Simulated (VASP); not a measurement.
# SbPd3 (Pm-3m) in VASP: further runs, part 2 of 2

VASP 6.6.1.

## 3. Single point, PBEsol

This run uses another cell than the first one, of 15.89 Å³/atom.

INCAR

```
SYSTEM = SbPd3
PREC = Accurate
ENCUT = 500
EDIFF = 1E-6
ISMEAR = 0
SIGMA = 0.05
LREAL = .FALSE.
LASPH = .TRUE.
NELM = 120
ALGO = Normal
ISIF = 2
LWAVE = .FALSE.
LCHARG = .TRUE.
GGA = PS
LELF = .TRUE.
LVHAR = .TRUE.
NBANDS = 26
GGA_COMPAT = .FALSE.
```

KPOINTS

```
Automatic mesh
0
G
  6 6 6
  0 0 0
```

POSCAR

```
SbPd3
1.0
    3.9904336056      0.0000000000      0.0000000000
    0.0000000000      3.9904336056      0.0000000000
    0.0000000000      0.0000000000      3.9904336056
Sb Pd
1 3
Direct
    0.0000000000      0.0000000000      0.0000000000
    0.0000000000      0.5000000000      0.5000000000
    0.5000000000      0.0000000000      0.5000000000
    0.5000000000      0.5000000000      0.0000000000
```

Potentials or basis: VASP PAW PBE potentials, release 64 (Sb, Pd).

Command:

```sh
> cat potpaw_PBE.64/Sb/POTCAR potpaw_PBE.64/Pd/POTCAR > POTCAR
> mpirun -np 1 vasp_std > vasp.out
```

OUTCAR:

```text
SYSTEM = SbPd3
   PREC = Accurate
   ENCUT = 500
   EDIFF = 1E-6
   ISMEAR = 0
   LREAL = .FALSE.
   LASPH = .TRUE.
   NELM = 120
   ISIF = 2
   GGA = PS

 ion  position               nearest neighbor table
   1  0.000  0.000  0.000-   2 2.82   3 2.82   4 2.82   2 2.82   3 2.82   2 2.82   4 2.82   2 2.82
                             3 2.82   4 2.82   3 2.82   4 2.82
   2  0.000  0.500  0.500-   1 2.82   3 2.82   4 2.82   1 2.82   4 2.82   1 2.82   3 2.82   1 2.82
                             3 2.82   4 2.82   4 2.82   3 2.82
   3  0.500  0.000  0.500-   1 2.82   2 2.82   4 2.82   1 2.82   4 2.82   2 2.82   4 2.82   4 2.82
                             1 2.82   2 2.82   1 2.82   2 2.82
   4  0.500  0.500  0.000-   1 2.82   2 2.82   3 2.82   2 2.82   3 2.82   1 2.82   3 2.82   3 2.82
                             1 2.82   2 2.82   2 2.82   1 2.82

  LATTYP: Found a simple cubic cell.
 ALAT       =     3.9904336056

  Lattice vectors:

 A1 = (   3.9904336056,   0.0000000000,   0.0000000000)
 A2 = (   0.0000000000,   3.9904336056,   0.0000000000)
 A3 = (   0.0000000000,   0.0000000000,   3.9904336056)

Analysis of symmetry for initial positions (statically):
=====================================================================
 Subroutine PRICEL returns:
 Original cell was already a primitive cell.

 Routine SETGRP: Setting up the symmetry group for a
 simple cubic supercell.

 Subroutine GETGRP returns: Found 48 space group operations
 (whereof 48 operations were pure point group operations)
 out of a pool of 48 trial point group operations.

The static configuration has the point symmetry O_h .

Analysis of symmetry for dynamics (positions and initial velocities):
=====================================================================
 Subroutine PRICEL returns:
 Original cell was already a primitive cell.

 Routine SETGRP: Setting up the symmetry group for a
 simple cubic supercell.

 Subroutine GETGRP returns: Found 48 space group operations
 (whereof 48 operations were pure point group operations)
 out of a pool of 48 trial point group operations.

The dynamic configuration has the point symmetry O_h .

 Subroutine INISYM returns: Found 48 space group operations
 (whereof 48 operations are pure point group operations),
 and found     1 'primitive' translations

----------------------------------------------------------------------------------------

                                     Primitive cell

  volume of cell :      63.5419

  direct lattice vectors                    reciprocal lattice vectors
     3.990433606  0.000000000  0.000000000     0.250599333  0.000000000  0.000000000
     0.000000000  3.990433606  0.000000000     0.000000000  0.250599333  0.000000000
     0.000000000  0.000000000  3.990433606     0.000000000  0.000000000  0.250599333

  length of vectors
     3.990433606  3.990433606  3.990433606     0.250599333  0.250599333  0.250599333

  position of ions in fractional coordinates (direct lattice)
     0.000000000  0.000000000  0.000000000
     0.000000000  0.500000000  0.500000000
     0.500000000  0.000000000  0.500000000
     0.500000000  0.500000000  0.000000000

  ion indices of the primitive-cell ions
   primitive index   ion index
                 1           1
                 2           2
                 3           3
                 4           4

[... 30 lines left out ...]
  0.333333  0.000000  0.000000      6.000000
  0.500000  0.000000  0.000000      3.000000
  0.166667  0.166667  0.000000     12.000000
  0.333333  0.166667  0.000000     24.000000
[... 12 lines left out ...]
  0.500000  0.500000  0.333333      6.000000
  0.500000  0.500000  0.500000      1.000000
   k-points           NKPTS =     20   k-points in BZ     NKDIM =     20   number of bands    NBANDS=     26
   number of dos      NEDOS =    301   number of ions     NIONS =      4
   total plane-waves  NPLWV =  27000
   dimension x,y,z NGX =    30 NGY =   30 NGZ =   30
   dimension x,y,z NGXF=    60 NGYF=   60 NGZF=   60
   ions per type =               1   3
   NGX,Y,Z   is equivalent  to a cutoff of  12.50, 12.50, 12.50 a.u.
   NGXF,Y,Z  is equivalent  to a cutoff of  25.00, 25.00, 25.00 a.u.
 SYSTEM =  SbPd3
   PREC   = accura    normal or accurate (medium, high low for compatibility)
   ISTART =      0    job   : 0-new  1-cont  2-samecut
   ICHARG =      2    charge: 1-file 2-atom 10-const
   ISPIN  =      1    spin polarized calculation?
   LNONCOLLINEAR =      F non collinear calculations
   LSORBIT =      F    spin-orbit coupling
   LASPH  =      T    aspherical Exc in radial PAW
   ENCUT  =  500.0 eV  36.75 Ry    6.06 a.u.   7.28  7.28  7.28*2*pi/ulx,y,z
   NELM   =    120;   NELMIN=  2; NELMDL= -5     # of ELM steps
   EDIFF  = 0.1E-05   stopping-criterion for ELM
   LREAL  =      F    real-space projection
   EDIFFG = 0.1E-04   stopping-criterion for IOM
   NSW    =      0    number of steps for IOM
   IBRION =     -1    ionic relax: 0-MD 1-quasi-New 2-CG
   NFREE  =      0    steps in history (QN), initial steepest desc. (CG)
   ISIF   =      2    stress and relaxation
   ISYM   =      2    0-nonsym 1-usesym 2-fastsym
   POTIM  = 0.5000    time-step for ionic-motion
   TEBEG  =    0.0;   TEEND  =   0.0 temperature during run
   PSTRESS=    0.0 pullay stress
   NELECT =      35.0000    total number of electrons
   NUPDOWN=      -1.0000    fix difference up-down
   EMIN   =  10.00;   EMAX   =-10.00  energy-range for DOS
   EFERMI =   0.00;   METHOD = LEGACY
   ISMEAR =     0;   SIGMA  =   0.05  broadening in eV -4-tet -1-fermi 0-gaus
   EFERMI_NEDOS =   21; number of points for ismear=-14 and -15
   IALGO  =     38    algorithm
   IMIX   =      4    mixing-type and parameters
     AMIX     =   0.40;   BMIX     =  1.00
     AMIX_MAG =   1.60;   BMIX_MAG =  1.00
  volume/ion in A,a.u.               =      15.89       107.20
  Fermi-wavevector in a.u.,A,eV,Ry     =   1.341974  2.535963 24.502652  1.800894
  Thomas-Fermi vector in A             =   2.470165
   LORBIT       =      0    0 simple, 1 ext, 2 COOP (PROOUT), +10 PAW based schemes
   GGA     = PS    functional components
   LHFCALC =     F    Hartree Fock is set to
   AEXX    =    0.0000 exact exchange contribution
   IVDW    =     0    specifies the selected vdW correction
   LEPSILON=     F    determine dielectric tensor
   LRPA    =     F    only Hartree local field effects (RPA)
 non-spin polarized calculation
 Gauss-broadening in eV      SIGMA  =   0.05
  energy-cutoff  :      500.00
  volume of cell :       63.54
 maximum number of plane-waves:      1640
 NGX is ok and might be reduce to    30
   NGX = 15   NGY = 15   NGZ = 15

 number of electron      34.9999975 magnetization

 Free energy of the ion-electron system (eV)
  ---------------------------------------------------
  ext. energy  EPLUGINS =         0.00000000
  ---------------------------------------------------
  free energy    TOTEN  =       -24.01045719 eV

  energy without entropy =      -24.00754499  energy(sigma->0) =      -24.00900109

 E-fermi :  11.2481     XC(G=0): -12.8961

 val. band max:       11.2104521816   @ k =   0.3333   0.3333   0.1667
 cond. band min:      11.2936928352   @ k =   0.5000   0.5000   0.5000
 fundamental gap:      0.0832406535
 Fermi energy:        11.2480953238

 k-point     1 :       0.0000    0.0000    0.0000
  band No.  band energies     occupation
      1      -1.1298      2.00000
      2       5.3687      2.00000
      3       6.1328      2.00000
      4       6.1328      2.00000
      5       6.3003      2.00000
      6       6.3003      2.00000
[... 569 lines left out ...]
     25      23.3757      0.00000
     26      23.3757      0.00000

------------------------ aborting loop because EDIFF is reached ----------------------------------------

  FORCE on cell =-STRESS in cart. coord.  units (eV):
  Direction    XX          YY          ZZ          XY          YZ          ZX
  --------------------------------------------------------------------------------------
  -------------------------------------------------------------------------------------
  Total        0.0132089      0.0132089      0.0132089      0.0000000      0.0000000     -0.0000000
  in kB        0.3330550      0.3330550      0.3330550      0.0000000      0.0000000     -0.0000000
  external PRESSURE =       0.3330550 kB  Pullay stress =       0.0000000 kB

 VOLUME and BASIS-vectors are now :
 -----------------------------------------------------------------------------
  energy-cutoff  :      500.00
  volume of cell :       63.54
      direct lattice vectors                 reciprocal lattice vectors
     3.990433606  0.000000000  0.000000000     0.250599333  0.000000000  0.000000000
     0.000000000  3.990433606  0.000000000     0.000000000  0.250599333  0.000000000
     0.000000000  0.000000000  3.990433606     0.000000000  0.000000000  0.250599333

 POSITION                                       TOTAL-FORCE (eV/Angst)
 -----------------------------------------------------------------------------------
      0.00000      0.00000      0.00000         0.000000      0.000000      0.000000
      0.00000      1.99522      1.99522         0.000000      0.000000      0.000000
      1.99522      0.00000      1.99522         0.000000      0.000000      0.000000
      1.99522      1.99522      0.00000         0.000000      0.000000      0.000000
 -----------------------------------------------------------------------------------
    total drift:                                0.000000      0.000000     -0.000000

  FREE ENERGIE OF THE ION-ELECTRON SYSTEM (eV)
  ---------------------------------------------------
  free  energy   TOTEN  =       -24.0104571906 eV

  energy  without entropy=      -24.0075449912  energy(sigma->0) =      -24.00900109
```

OSZICAR:

```text
N       E                     dE             d eps       ncg     rms          rms(c)
DAV:   1     0.201017908522E+03    0.20102E+03   -0.15665E+04  1048   0.120E+03
DAV:   2    -0.189377201290E+02   -0.21996E+03   -0.20817E+03  1108   0.278E+02
DAV:   3    -0.247239297455E+02   -0.57862E+01   -0.56939E+01  1190   0.483E+01
DAV:   4    -0.247754624338E+02   -0.51533E-01   -0.51494E-01  1138   0.446E+00
DAV:   5    -0.247763948755E+02   -0.93244E-03   -0.93242E-03  1176   0.660E-01    0.135E+01
DAV:   6    -0.241332653118E+02    0.64313E+00   -0.16410E+00  1082   0.104E+01    0.649E+00
DAV:   7    -0.240289035947E+02    0.10436E+00   -0.11637E-01  1054   0.245E+00    0.343E+00
DAV:   8    -0.240128856623E+02    0.16018E-01   -0.60890E-02  1136   0.163E+00    0.650E-01
DAV:   9    -0.240105065924E+02    0.23791E-02   -0.45731E-03  1060   0.461E-01    0.244E-01
DAV:  10    -0.240104565583E+02    0.50034E-04   -0.26211E-04  1166   0.913E-02    0.444E-02
DAV:  11    -0.240104571906E+02   -0.63225E-06   -0.75786E-06  1138   0.181E-02
   1 F= -.24010457E+02 E0= -.24009001E+02  d E =-.291220E-02
```

stdout:

```text
POSCAR found type information on POSCAR SbPd
 POSCAR found :  2 types and       4 ions
 scaLAPACK will be used
 -----------------------------------------------------------------------------
|                                                                             |
|                                                                             |
|     You enforced a specific xc type in the INCAR file but a different       |
|     I HOPE YOU KNOW WHAT YOU ARE DOING!                                     |
|                                                                             |
 -----------------------------------------------------------------------------

 LDA part: xc-table for (Slater+PW92), standard interpolation
 POSCAR, INCAR and KPOINTS ok, starting setup
 FFT: planning ... GRIDC
 FFT: planning ... GRID_SOFT
 FFT: planning ... GRID
 WAVECAR not read
 entering main loop
```

It took 27 s on 1 thread of Intel Xeon 8481C, shared host; peak memory 0.18 GiB.

What came out:

```yaml
Free_energy: -24.0105 eV
Pressure: 0.0 GPa
Band_gap_on_the_k_mesh: zero (an odd number of electrons rules out a gap without spin polarisation)
```

Caveat: the PAW data sets were made with another functional, which shifts forces and pressure a little; spin-orbit coupling is left out, which moves the levels of the heavy elements.

## 4. Relaxation of cell and atoms, PBEsol

This run uses another cell than the first one, of 21.15 Å³/atom.

INCAR

```
SYSTEM = SbPd3
  ALGO = Normal
  EDIFF = 1E-7
  EDIFFG = -0.01
  ENCUT = 500
  GGA = PS
  GGA_COMPAT = .FALSE.
  IBRION = 2
  ISIF = 3
  ISMEAR = 0
  LASPH = .TRUE.
  LCHARG = .FALSE.
  LREAL = .FALSE.
  LWAVE = .FALSE.
  NELM = 120
  NELMIN = 4
  NSW = 80
  PREC = Accurate
  SIGMA = 0.05
```

KPOINTS

```
k-points
0
G
  5 5 5
  0 0 0
```

POSCAR

```
SbPd3
1.0
    4.3900000000      0.0000000000      0.0000000000
    0.0000000000      4.3900000000      0.0000000000
    0.0000000000      0.0000000000      4.3900000000
Sb Pd
1 3
Direct
    0.0000000000      0.0000000000      0.0000000000
    0.5000000000      0.0000000000      0.0000000000
    0.0000000000      0.0000000000      0.5000000000
    0.0000000000      0.5000000000      0.0000000000
```

Potentials or basis: VASP PAW PBE potentials, release 64 (Sb, Pd).

Command:

```sh
> cat potpaw_PBE.64/Sb/POTCAR potpaw_PBE.64/Pd/POTCAR > POTCAR
> mpirun -np 1 vasp_std > vasp.out
```

OUTCAR:

```text
SYSTEM = SbPd3
   EDIFF = 1E-7
   EDIFFG = -0.01
   ENCUT = 500
   GGA = PS
   IBRION = 2
   ISIF = 3
   ISMEAR = 0
   LASPH = .TRUE.
   LREAL = .FALSE.
   NELM = 120
   NELMIN = 4
   NSW = 80
   PREC = Accurate

 ion  position               nearest neighbor table
   1  0.000  0.000  0.000-   2 2.19   3 2.19   4 2.19   3 2.19   4 2.19   2 2.19
   2  0.500  0.000  0.000-   1 2.19   1 2.19   4 3.10   3 3.10   4 3.10   3 3.10   3 3.10   4 3.10
                             3 3.10   4 3.10
   3  0.000  0.000  0.500-   1 2.19   1 2.19   4 3.10   2 3.10   2 3.10   4 3.10   4 3.10   4 3.10
                             2 3.10   2 3.10
   4  0.000  0.500  0.000-   1 2.19   1 2.19   3 3.10   3 3.10   2 3.10   2 3.10   3 3.10   3 3.10
                             2 3.10   2 3.10

  LATTYP: Found a simple cubic cell.
 ALAT       =     4.3900000000

  Lattice vectors:

[... 159 lines left out ...]

 number of electron      35.0000030 magnetization

 Free energy of the ion-electron system (eV)
  ---------------------------------------------------
  ext. energy  EPLUGINS =         0.00000000
  ---------------------------------------------------
  free energy    TOTEN  =       -14.92927956 eV

  energy without entropy =      -14.91559500  energy(sigma->0) =      -14.92243728

 E-fermi :   6.6525     XC(G=0): -10.6533

 val. band max:        6.4502533133   @ k =   0.4000   0.4000   0.0000
 cond. band min:       6.6536394738   @ k =   0.4000   0.4000   0.2000
 fundamental gap:      0.2033861605
 Fermi energy:         6.6524570590
[... 636 lines left out ...]
--------------------------------------- Ionic step        5  -------------------------------------------

 number of electron      34.9999989 magnetization

 Free energy of the ion-electron system (eV)
  ---------------------------------------------------
  ext. energy  EPLUGINS =         0.00000000
  ---------------------------------------------------
  free energy    TOTEN  =       -18.77841291 eV

  energy without entropy =      -18.76637983  energy(sigma->0) =      -18.77239637

 E-fermi :   2.9037     XC(G=0):  -8.9162

 val. band max:        2.8457649392   @ k =   0.4000   0.4000   0.0000
 cond. band min:       2.9049006357   @ k =   0.4000   0.2000   0.0000
 fundamental gap:      0.0591356965
 Fermi energy:         2.9037340249
[... 269 lines left out ...]
  FREE ENERGIE OF THE ION-ELECTRON SYSTEM (eV)
  ---------------------------------------------------
  free  energy   TOTEN  =       -18.7784129070 eV

  energy  without entropy=      -18.7663798265  energy(sigma->0) =      -18.77239637

 reached required accuracy - stopping structural energy minimisation
```

OSZICAR:

```text
N       E                     dE             d eps       ncg     rms          rms(c)
DAV:   1     0.221926249810E+03    0.22193E+03   -0.15686E+04   420   0.143E+03
DAV:   2    -0.773756830822E+01   -0.22966E+03   -0.22197E+03   480   0.311E+02
DAV:   3    -0.154637142617E+02   -0.77261E+01   -0.76159E+01   498   0.603E+01
[... 63 lines left out ...]
DAV:   6    -0.187784130121E+02   -0.23993E-04   -0.60238E-05   450   0.512E-02    0.112E-02
DAV:   7    -0.187784118266E+02    0.11855E-05   -0.15806E-05   463   0.287E-02    0.211E-03
DAV:   8    -0.187784127266E+02   -0.90002E-06   -0.18350E-06   455   0.836E-03    0.206E-03
DAV:   9    -0.187784128443E+02   -0.11771E-06   -0.24049E-07   399   0.230E-03    0.717E-04
DAV:  10    -0.187784129070E+02   -0.62622E-07   -0.33905E-08   235   0.101E-03
   5 F= -.18778413E+02 E0= -.18772396E+02  d E =-.384913E+01
```

It took 1.9 min on 1 thread of Intel Xeon 8481C, shared host; peak memory 0.19 GiB.

What came out:

```yaml
Free_energy: -18.7784 eV
Relaxed_volume: 30.02 Å³/atom
Relaxed_cell: a = 4.933 Å, b = 4.933 Å, c = 4.933 Å, α = 90.00°, β = 90.00°, γ = 90.00°
Space_group_after_relaxing_to_0.1_Å: Pm-3m (No. 221)
Energy_gained_by_relaxing: 962.3 meV/atom
Ionic_steps: 5
Pressure_after_relaxing: 0.0 GPa
Band_gap_on_the_k_mesh: zero (an odd number of electrons rules out a gap without spin polarisation)
```

The path:
| step | energy change (eV) | largest force (eV/Å) | pressure (GPa) | volume (Å³) |
| --- | --- | --- | --- | --- |
| 1 | 0.0000 | 0.0000 | 48.13 | 84.60 |
| 2 | -0.9248 | 0.0000 | -8.31 | 188.69 |
| 3 | -3.8336 | 0.0000 | -1.51 | 123.32 |
| 4 | -3.8464 | 0.0000 | -0.65 | 121.42 |
| 5 | -3.8491 | 0.0000 | 0.02 | 120.07 |

Final structure:
```yaml
crystal:
  lattice:
    - [4.93342, 0.00000, 0.00000]
    - [0.00000, 4.93342, 0.00000]
    - [0.00000, 0.00000, 4.93342]
  atoms:
    - { symbol: Sb, position: [0.00000, 0.00000, 0.00000] }
    - { symbol: Pd, position: [0.50000, 0.00000, 0.00000] }
    - { symbol: Pd, position: [0.00000, 0.00000, 0.50000] }
    - { symbol: Pd, position: [0.00000, 0.50000, 0.00000] }
```

Levels at points of the mesh, in eV from the Fermi level:
```csv
k point,band 15,band 16,band 17,band 18,band 19,band 20
"(0.00, 0.00, 0.00)",-1.30,-1.19,-1.19,-1.19,-0.71,3.65
```

Caveat: the volume moved by over 15 % at a fixed basis, so the end points are rough; the PAW data sets were made with another functional, which shifts forces and pressure a little; spin-orbit coupling is left out, which moves the levels of the heavy elements.

## 5. The runs side by side

```tsv
task	cell	k mesh	gap on the mesh (eV)	pressure (GPa)
single point	a = 4.940 Å, 4 atoms, atomic positions A	5 × 5 × 5	none	0.0
single point	a = 3.990 Å, 4 atoms, atomic positions B	6 × 6 × 6	none	0.0
relaxation of cell and atoms	relaxed from a = 4.390 Å, 4 atoms, atomic positions A	5 × 5 × 5	none	0.0
```

Alike in all rows: level PBEsol; potentials or basis VASP PAW PBE potentials, release 64 (Sb, Pd); no spin polarisation; cutoff (eV) 500; smearing gaussian 0.05 eV.

Caveats: the PAW data sets were made with another functional, which shifts forces and pressure a little; spin-orbit coupling is left out, which moves the levels of the heavy elements; the volume moved by over 15 % at a fixed basis, so the end points are rough (at least some runs).

Absolute energies hang on the potentials; compare differences alone.

The gap in the log of VASP goes by the Fermi energy; the results here count the filled bands.